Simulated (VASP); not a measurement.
All values below come from rev-vdW-DF2, VASP's PBE PAW potentials (set 64) (plane waves; VASP).

VASP ran on this input.

File POSCAR:
```
Ca
1.0
  0.0000000000   2.7900000000   2.7900000000
  2.7900000000   0.0000000000   2.7900000000
  2.7900000000   2.7900000000   0.0000000000
Ca
1
Cart
  0.0000000000   0.0000000000   0.0000000000
```

KPOINTS:
```
kpoints
0
gamma
10 10 10
0 0 0
```

INCAR:
```
ISIF=3   # ions, shape and volume
LASPH=.True.
AGGAC=0.0
EDIFF=1E-6   # SCF stop (eV)
LCHARG=.False.
PARAM1=0.1234568
NSW=60   # most ionic steps
ENCUT=520   # plane-wave cut-off (eV)
PREC=Accurate
ZAB_VDW=-1.8867
LWAVE=.False.
PARAM2=0.7114
SYSTEM=Ca
GGA=MK
SIGMA=0.1
ALGO=Normal   # blocked Davidson
EDIFFG=-0.01   # ionic stop
NELM=100   # most electronic steps
LREAL=.False.
IBRION=2   # conjugate gradients
LUSE_VDW=.True.
ISMEAR=1   # Methfessel-Paxton
```

POTCAR, in this order: Ca_sv (PBE.64 set). Program: vasp_std.

Output of the run:

OUTCAR:
```
 ion  position               nearest neighbor table
   1  0.000  0.000  0.000-
  LATTYP: Found a face centered cubic cell.
 ALAT       =     5.5800000000
 Subroutine PRICEL returns:
 Original cell was already a primitive cell.
 Subroutine GETGRP returns: Found 48 space group operations
The static configuration has the point symmetry O_h .
The dynamic configuration has the point symmetry O_h .
 Subroutine INISYM returns: Found 48 space group operations
 Subroutine IBZKPT returns following result:
 Found     47 irreducible k-points:

 Following reciprocal coordinates:
            Coordinates               Weight
  0.000000  0.000000  0.000000      1.000000
  0.100000  0.000000  0.000000      8.000000
  0.200000  0.000000  0.000000      8.000000
  0.300000  0.000000  0.000000      8.000000
  0.400000  0.000000  0.000000      8.000000
  0.500000  0.000000  0.000000      4.000000
  0.100000  0.100000  0.000000      6.000000
  0.200000  0.100000  0.000000     24.000000
  0.300000  0.100000  0.000000     24.000000
  0.400000  0.100000  0.000000     24.000000
...
```

OSZICAR:
```
       N       E                     dE             d eps       ncg     rms          rms(c)
DAV:   1     0.659262711276E+02    0.65926E+02   -0.52844E+03   846   0.102E+03
DAV:   2     0.148084285628E+01   -0.64445E+02   -0.64144E+02   873   0.226E+02
DAV:   3     0.273914908458E+00   -0.12069E+01   -0.12023E+01  1325   0.339E+01
DAV:   4     0.221025835345E+00   -0.52889E-01   -0.52839E-01  1272   0.520E+00
DAV:   5     0.220439153541E+00   -0.58668E-03   -0.58620E-03  1445   0.459E-01    0.212E+00
DAV:   6     0.224102622212E+00    0.36635E-02   -0.13009E-02  1086   0.133E+00    0.131E+00
DAV:   7     0.222919914524E+00   -0.11827E-02   -0.20082E-02   973   0.178E+00    0.101E-01
DAV:   8     0.223289085570E+00    0.36917E-03   -0.21093E-03   987   0.497E-01    0.247E-02
DAV:   9     0.223247816727E+00   -0.41269E-04   -0.17336E-04  1419   0.988E-02    0.817E-03
DAV:  10     0.223250449633E+00    0.26329E-05   -0.18778E-05  1088   0.464E-02    0.114E-03
DAV:  11     0.223250967151E+00    0.51752E-06   -0.91731E-07   986   0.944E-03
   1 F= 0.22325097E+00 E0= 0.22321565E+00  d E =0.223251E+00
       N       E                     dE             d eps       ncg     rms          rms(c)
DAV:   1     0.857388702073E-01   -0.13751E+00   -0.37542E+00   906   0.229E+01    0.223E+00
DAV:   2     0.192893785273E+00    0.10715E+00   -0.33102E-01   890   0.740E+00    0.112E+00
DAV:   3     0.219326179280E+00    0.26432E-01   -0.19868E-01  1110   0.409E+00    0.342E-01
DAV:   4     0.218103912583E+00   -0.12223E-02   -0.14720E-02  1016   0.141E+00    0.175E-01
DAV:   5     0.215719754900E+00   -0.23842E-02   -0.34706E-03  1295   0.293E-01    0.925E-02
DAV:   6     0.215473153856E+00   -0.24660E-03   -0.36424E-04  1429   0.140E-01    0.353E-02
DAV:   7     0.215478540819E+00    0.53870E-05   -0.26809E-05  1031   0.626E-02    0.375E-03
DAV:   8     0.215480525135E+00    0.19843E-05   -0.12075E-05  1330   0.167E-02    0.337E-04
DAV:   9     0.215480317963E+00   -0.20717E-06   -0.12541E-07   478   0.296E-03
   2 F= 0.21548032E+00 E0= 0.21558775E+00  d E =-.777065E-02
       N       E                     dE             d eps       ncg     rms          rms(c)
DAV:   1     0.176853430489E+00   -0.38627E-01   -0.11024E+00   888   0.125E+01    0.119E+00
DAV:   2     0.207571212651E+00    0.30718E-01   -0.10027E-01   888   0.402E+00    0.612E-01
DAV:   3     0.215416548831E+00    0.78453E-02   -0.59923E-02  1114   0.224E+00    0.199E-01
DAV:   4     0.215106878950E+00   -0.30967E-03   -0.44612E-03   964   0.802E-01    0.939E-02
DAV:   5     0.214367565865E+00   -0.73931E-03   -0.12595E-03  1297   0.178E-01    0.481E-02
DAV:   6     0.214306613317E+00   -0.60953E-04   -0.10722E-04  1411   0.712E-02    0.175E-02
DAV:   7     0.214315650927E+00    0.90376E-05   -0.17454E-05   998   0.512E-02    0.121E-02
DAV:   8     0.214312538928E+00   -0.31120E-05   -0.18797E-05  1347   0.339E-02    0.626E-04
DAV:   9     0.214312415902E+00   -0.12303E-06   -0.67649E-08   446   0.235E-03
   3 F= 0.21431242E+00 E0= 0.21451410E+00  d E =-.893855E-02
```

File OUTCAR:
```
------------------------ aborting loop because EDIFF is reached ----------------------------------------
  FORCE on cell =-STRESS in cart. coord.  units (eV):
  Direction    XX          YY          ZZ          XY          YZ          ZX
  --------------------------------------------------------------------------------------
  Total       -0.0034203     -0.0034203     -0.0034203     -0.0000000      0.0000000     -0.0000000
  in kB       -0.1343078     -0.1343078     -0.1343078     -0.0000000      0.0000000     -0.0000000
  external PRESSURE =      -0.1343078 kB  Pullay stress =       0.0000000 kB
  volume of cell :       40.80
      direct lattice vectors                 reciprocal lattice vectors
     0.000000000  2.732424881  2.732424881    -0.182987647  0.182987647  0.182987647
     2.732424881  0.000000000  2.732424881     0.182987647 -0.182987647  0.182987647
     2.732424881  2.732424881  0.000000000     0.182987647  0.182987647 -0.182987647
 POSITION                                       TOTAL-FORCE (eV/Angst)
 -----------------------------------------------------------------------------------
      0.00000      0.00000      0.00000         0.000000     -0.000000     -0.000000
 -----------------------------------------------------------------------------------
    total drift:                               -0.000000     -0.000000     -0.000000
  FREE ENERGIE OF THE ION-ELECTRON SYSTEM (eV)
  ---------------------------------------------------
  free  energy   TOTEN  =         0.2143124159 eV

  energy  without entropy=        0.2149174662  energy(sigma->0) =        0.21451410

 reached required accuracy - stopping structural energy minimisation
```
(Selected blocks of OUTCAR.)

**CONTCAR**
```
Ca
   1.00000000000000
     0.0000000000000000    2.7324248805520663    2.7324248805520663
     2.7324248805520663    0.0000000000000000    2.7324248805520663
     2.7324248805520663    2.7324248805520663    0.0000000000000000
  Ca
     1
Direct
     0.0000000000000000    0.0000000000000000    0.0000000000000000
```

**OUTCAR**
```
 val. band max:        2.0390272998   @ k =  -0.3000   0.4000   0.1000

 cond. band min:       2.0980527250   @ k =  -0.3000   0.5000   0.2000


 Fermi energy:         2.0561403936

 k-point     1 :       0.0000    0.0000    0.0000
  band No.  band energies     occupation
      1     -39.8256      2.00000
      2     -20.8246      2.00000
      3     -20.8246      2.00000
      4     -20.8246      2.00000
      5      -2.0464      2.00000
      6       4.3421      0.00000
      7       4.3421      0.00000
      8       4.3421      0.00000
      9       5.4368      0.00000

 k-point     2 :       0.1000    0.0000    0.0000
  band No.  band energies     occupation
      1     -39.8240      2.00000
      2     -20.8399      2.00000
      3     -20.8267      2.00000
      4     -20.8267      2.00000
      5      -1.8707      2.00000
      6       4.1598      0.00000
      7       4.4066      0.00000
      8       4.4066      0.00000
      9       5.3828      0.00000

 k-point     3 :       0.2000    0.0000    0.0000
  band No.  band energies     occupation
      1     -39.8200      2.00000
      2     -20.8797      2.00000
      3     -20.8321      2.00000
      4     -20.8321      2.00000
      5      -1.3619      2.00000
      6       3.7068     -0.00000
      7       4.4971      0.00000
      8       4.4971      0.00000
      9       5.3604      0.00000

 k-point     4 :       0.3000    0.0000    0.0000
  band No.  band energies     occupation
      1     -39.8150      2.00000
      2     -20.9284      2.00000
      3     -20.8388      2.00000
      4     -20.8388      2.00000
      5      -0.5796      2.00000
      6       3.1229     -0.00000
      7       4.4197      0.00000
      8       4.4197      0.00000
      9       5.6093      0.00000

 k-point     5 :       0.4000    0.0000    0.0000
  band No.  band energies     occupation
      1     -39.8109      2.00000
      2     -20.9673      2.00000
      3     -20.8442      2.00000
...
```

Energy and stress use the plane-wave basis of the starting cell.

The crystal is elemental Ca in the fcc structure. It is a metal: the spacing between the printed band edges comes from the finite k-mesh and isn't a band gap. This run relaxes it. Symmetry was kept, so distortions that lower it aren't found.
